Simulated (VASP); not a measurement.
All values below come from r2SCAN meta-GGA, VASP's PBE PAW potentials (set 64) (plane waves; VASP).

Gaps are without spin-orbit coupling.

Question: Order these relaxed crystals by band gap, smallest first: Ta2O5, P2/m (10); BeI2, Ibam (72); CdBr2, P6_3mc (186); SiO2, P4_2/mnm (136).

Answer: Ta2O5, P2/m (10) (2.65 eV), CdBr2, P6_3mc (186) (3.48 eV), BeI2, Ibam (72) (4.40 eV), SiO2, P4_2/mnm (136) (6.49 eV)
